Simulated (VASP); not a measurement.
Here is a VASP 6.6.1 calculation.

The input INCAR:

```
SYSTEM = Hf7GeO15
  PREC = Accurate
  ENCUT = 520
  EDIFF = 1E-6
  ISMEAR = -1
  SIGMA = 0.01
  LREAL = Auto
  LASPH = .True.
  NELM = 100
  ALGO = Fast
  ISIF = 2
  LWAVE = .False.
  LCHARG = .False.
  GGA = PE
  NBANDS = 104
  NELECT = 172.0
```

File KPOINTS:

```
Automatic mesh
0
Gamma
  1 1 1
  0.25 0.25 0.25
```

File POSCAR:

```
Hf7GeO15
1.0
    0.0000000000      5.0697034800      5.1017273300
    5.2943205200      0.0000000000      5.1017273300
    5.2943205200      5.0697034800      0.0000000000
Hf Ge O
7 1 15
Direct
    0.2317630811     -0.0056957066      0.0212569036
    0.2536739349      0.4844022893      1.0039208644
    0.7531116752      0.9803263322      0.5122250014
    0.1964043554      0.0168978220      0.5179025848
    0.7228105825      0.5060161490      0.0082616368
    0.2648532554      0.4747652106      0.4866220072
    0.7419716263      0.9907598278      0.9959443915
    0.7279025896      0.4913290953      0.5074277338
    0.0788154296      0.3718626064     -0.0790434054
    0.7782047049      0.6281666417      0.2077250573
    0.4243464797      0.5479427148      0.6213162585
    0.8961868111      1.0069913929      0.1610557008
    0.1393942789      0.3589840961      0.3592818134
    0.6471300665      0.8532105864      0.8629578938
    0.3386463107      0.6485939697      0.1333350721
    0.8362408094      0.1702322900      0.6184216799
    0.0888004274      0.8333790093      0.4584774319
    0.5946943185      0.3346849716      0.9576435272
    0.3835100530      0.0424052253      0.1720056453
    0.7824508881      0.6339387940      0.6078418179
    0.3280315528      0.0959659002      0.6704649140
    0.0911810316      0.8170453523      0.8561553020
    0.5990952182      0.3137539034      0.3492551990
```

Potentials or basis: VASP PAW PBE potentials, release 64 (Hf_pv, Ge_d, O).

Run with:

```sh
$ cat potpaw_PBE.64/Hf_pv/POTCAR potpaw_PBE.64/Ge_d/POTCAR potpaw_PBE.64/O/POTCAR > POTCAR
$ mpirun -np 1 vasp_std > vasp.out
```

Problem. What does it give for the band gap on the k mesh?

Solution. 3.61 eV, indirect (least direct gap 3.62 eV).

Problem. What does it give for the largest force?

Solution. 0.254 eV/Å.

Forces in eV/Å, atoms in the order of the input:
```
Hf  -0.100  0.118  0.008
Hf  -0.071 -0.059 -0.040
Hf  -0.066 -0.102 -0.097
Hf   0.032 -0.188 -0.049
Hf   0.082 -0.101 -0.203
Hf  -0.228 -0.016  0.108
Hf  -0.144 -0.137 -0.080
Ge  -0.080 -0.077 -0.055
O    0.041 -0.040 -0.085
O    0.058 -0.044  0.063
O    0.029 -0.013 -0.046
O   -0.006  0.073 -0.058
O   -0.100  0.062 -0.040
O    0.011  0.057  0.047
O    0.118  0.054  0.140
O    0.038  0.179  0.006
O    0.068  0.056  0.069
O    0.026  0.067  0.016
O    0.048 -0.102  0.047
O    0.099  0.164  0.168
O    0.119  0.041 -0.047
O    0.005 -0.010  0.055
O    0.017  0.018  0.072
```

Caveat: the cell carries a net charge on a neutralising background, which shifts energy and pressure; the cell is charged against a uniform background, so pressure and absolute levels hang on convention; spin-orbit coupling is left out, which moves the levels of the heavy elements. A hybrid or GW would open this gap; PBE tends to underestimate it.

Run time: the PBE single point behind this (23 atoms in its input) needed 3.5 min of wall time on one MPI rank of Intel Xeon Platinum 8559C (Emerald Rapids). The host was shared, so the time is rough.
